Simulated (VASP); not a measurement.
These are PBEsol GGA with spin-orbit coupling, VASP's PBE PAW potentials (set 64) (plane waves; VASP) values and carry that method's errors.

Input for VASP

KPOINTS:
```
kpoints
0
G
  8 8 4
0 0 0
```

INCAR:
```
SIGMA = 0.1
LCHARG = .False.
ISMEAR = 0
LNONCOLLINEAR = .True.
LMAXMIX = 6
LORBIT = 11   # lm-projected
MAGMOM = 12*0.0
GGA = PS   # PBEsol
ISIF = 2
PREC = Accurate
NELM = 100   # most electronic steps
ENCUT = 300   # plane-wave cut-off (eV)
EDIFF = 1E-6   # SCF stop (eV)
LASPH = .True.   # aspherical one-centre terms
LREAL = .False.
GGA_COMPAT = .False.
LWAVE = .False.
ALGO = Normal
LSORBIT = .True.
SYSTEM = HfAu
```

POSCAR:
```
HfAu
12.641040
  0.2755991596   0.0000000000   0.0000000000
  0.0000000000   0.2755991596   0.0000000000
  0.0000000000   0.0000000000   0.5000000000
Hf Au
2 2
direct
  0.0000000000   0.5000000000   0.8515800000
  0.5000000000   0.0000000000   0.1484200000
  0.0000000000   0.5000000000   0.3714300000
  0.5000000000   0.0000000000   0.6285700000
```

POTCAR, in this order: Hf_pv Au (PBE.64 set). Program: vasp_ncl.

What VASP printed:

OUTCAR:
```
 ion  position               nearest neighbor table
   1  0.000  0.500  0.852-   4 2.84   4 2.84   4 2.84   4 2.84   3 3.03   2 3.10   2 3.10   2 3.10
                             2 3.10   3 3.29
   2  0.500  0.000  0.148-   3 2.84   3 2.84   3 2.84   3 2.84   4 3.03   1 3.10   1 3.10   1 3.10
                             1 3.10   4 3.29
   3  0.000  0.500  0.371-   2 2.84   2 2.84   2 2.84   2 2.84   4 2.95   4 2.95   4 2.95   4 2.95
                             1 3.03   1 3.29
   4  0.500  0.000  0.629-   1 2.84   1 2.84   1 2.84   1 2.84   3 2.95   3 2.95   3 2.95   3 2.95
                             2 3.03   2 3.29
  LATTYP: Found a simple tetragonal cell.
 ALAT       =     3.4838600000
 C/A-ratio  =     1.8142290448
 Subroutine PRICEL returns:
 Original cell was already a primitive cell.
 Subroutine GETGRP returns: Found 16 space group operations
The static configuration has the point symmetry D_2d.
 The point group associated with its full space group is D_4h.
The dynamic configuration has the point symmetry D_2d.
The overall configuration has the point symmetry D_2d.
 Subroutine INISYM returns: Found 16 space group operations
 Subroutine IBZKPT returns following result:
 Found     45 irreducible k-points:

 Following reciprocal coordinates:
            Coordinates               Weight
  0.000000  0.000000  0.000000      1.000000
  0.125000  0.000000  0.000000      4.000000
  0.250000  0.000000  0.000000      4.000000
  0.375000  0.000000  0.000000      4.000000
  0.500000  0.000000  0.000000      2.000000
  0.125000  0.125000  0.000000      4.000000
  0.250000  0.125000  0.000000      8.000000
  0.375000  0.125000  0.000000      8.000000
  0.500000  0.125000  0.000000      4.000000
  0.250000  0.250000  0.000000      4.000000
  0.375000  0.250000  0.000000      8.000000
  0.500000  0.250000  0.000000      4.000000
  0.375000  0.375000  0.000000      4.000000
  0.500000  0.375000  0.000000      4.000000
  0.500000  0.500000  0.000000      1.000000
...
```

OSZICAR:
```
       N       E                     dE             d eps       ncg     rms          rms(c)
DAV:   1     0.186827389092E+03    0.18683E+03   -0.16303E+04  4548   0.107E+03
DAV:   2    -0.243901681825E+02   -0.21122E+03   -0.20289E+03  4994   0.315E+02
DAV:   3    -0.361530594585E+02   -0.11763E+02   -0.11391E+02  5682   0.560E+01
DAV:   4    -0.364090826994E+02   -0.25602E+00   -0.25429E+00  5378   0.868E+00
DAV:   5    -0.364153410807E+02   -0.62584E-02   -0.62521E-02  5612   0.122E+00    0.917E+01
DAV:   6    -0.337509165086E+02    0.26644E+01   -0.16999E+01  5014   0.300E+01    0.462E+01
DAV:   7    -0.333038766263E+02    0.44704E+00   -0.35465E+00  4740   0.126E+01    0.257E+01
DAV:   8    -0.332084677672E+02    0.95409E-01   -0.52467E-01  5100   0.425E+00    0.670E+00
DAV:   9    -0.331597816509E+02    0.48686E-01   -0.15646E-01  5308   0.277E+00    0.132E+00
DAV:  10    -0.331584901861E+02    0.12915E-02   -0.50691E-02  5220   0.117E+00    0.139E+00
DAV:  11    -0.331578820025E+02    0.60818E-03   -0.29245E-03  5224   0.345E-01    0.525E-01
DAV:  12    -0.331578909048E+02   -0.89023E-05   -0.11005E-03  5384   0.191E-01    0.333E-01
DAV:  13    -0.331578508925E+02    0.40012E-04   -0.19106E-04  5176   0.851E-02    0.183E-01
DAV:  14    -0.331578494992E+02    0.13932E-05   -0.29259E-05  5456   0.291E-02    0.119E-02
DAV:  15    -0.331578493668E+02    0.13244E-06   -0.76179E-07  3440   0.496E-03
   1 F= -.33157849E+02 E0= -.33149952E+02  d E =-.157940E-01  mag=     0.0000    -0.0000    -0.0000
```

OUTCAR:
```
------------------------ aborting loop because EDIFF is reached ----------------------------------------
  FORCE on cell =-STRESS in cart. coord.  units (eV):
  Direction    XX          YY          ZZ          XY          YZ          ZX
  --------------------------------------------------------------------------------------
  Total       -2.1175374     -2.1175374     -2.2365439      0.0000000      0.0000000     -0.0000000
  in kB      -44.2249624    -44.2249624    -46.7104234      0.0000000      0.0000000     -0.0000000
  external PRESSURE =     -45.0534494 kB  Pullay stress =       0.0000000 kB
  volume of cell :       76.71
      direct lattice vectors                 reciprocal lattice vectors
     3.483860000  0.000000000  0.000000000     0.287037941  0.000000000  0.000000000
     0.000000000  3.483860000  0.000000000     0.000000000  0.287037941  0.000000000
     0.000000000  0.000000000  6.320520000     0.000000000  0.000000000  0.158214830
 POSITION                                       TOTAL-FORCE (eV/Angst)
 -----------------------------------------------------------------------------------
      0.00000      1.74193      5.38243         0.000000      0.000000     -0.134016
      1.74193      0.00000      0.93809        -0.000000      0.000000      0.134016
      0.00000      1.74193      2.34763        -0.000000      0.000000      0.018232
      1.74193      0.00000      3.97289         0.000000      0.000000     -0.018232
 -----------------------------------------------------------------------------------
    total drift:                               -0.000000     -0.000000     -0.000000
  FREE ENERGIE OF THE ION-ELECTRON SYSTEM (eV)
  ---------------------------------------------------
  free  energy   TOTEN  =       -33.1578493668 eV

  energy  without entropy=      -33.1420553555  energy(sigma->0) =      -33.14995236

 total charge

# of ion       s       p       d       tot
------------------------------------------
    1        0.351   6.491   1.522   8.363
    2        0.351   6.491   1.522   8.363
    3        0.714   0.447   8.587   9.748
    4        0.714   0.447   8.587   9.748
--------------------------------------------------
tot          2.131  13.874  20.217  36.222

 magnetization (x)

# of ion       s       p       d       tot
------------------------------------------
    1        0.000  -0.000   0.000  -0.000
    2        0.000  -0.000   0.000  -0.000
    3        0.000   0.000   0.000   0.000
    4        0.000   0.000  -0.000  -0.000
--------------------------------------------------
tot          0.000  -0.000  -0.000  -0.000

 magnetization (y)

# of ion       s       p       d       tot
------------------------------------------
    1       -0.000   0.000  -0.000  -0.000
    2        0.000   0.000   0.000   0.000
    3        0.000   0.000   0.000   0.000
    4        0.000   0.000   0.000   0.000
--------------------------------------------------
tot          0.000   0.000   0.000   0.000

 magnetization (z)

# of ion       s       p       d       tot
------------------------------------------
    1        0.000   0.000   0.000   0.000
    2        0.000   0.000   0.000   0.000
    3        0.000   0.000   0.000   0.000
    4        0.000   0.000   0.000   0.000
--------------------------------------------------
tot          0.000   0.000   0.000   0.000

 Ion:    1  E_soc:     -1.3288922

 Ion:    2  E_soc:     -1.3288922

 Ion:    3  E_soc:     -0.6360423

 Ion:    4  E_soc:     -0.6360423
```
(Selected blocks of OUTCAR.)

At this cut-off the stress carries a Pulay error, which pulls relaxed volumes low.

The structure comes from a computed database's HfAu entry (P4/nmm); how it stands against other phases isn't given here. The cell was not relaxed at this level. The run is one of a series of settings (GGA_COMPAT = .FALSE., LNONCOLLINEAR = .TRUE., LSORBIT = .TRUE., MAGMOM = 0.0 0.0 0.0 0.0 0.0 0.0 0.0 0.0 0.0 0.0 0.0 0.0, program vasp_ncl against the base run), some of them coarse on purpose.
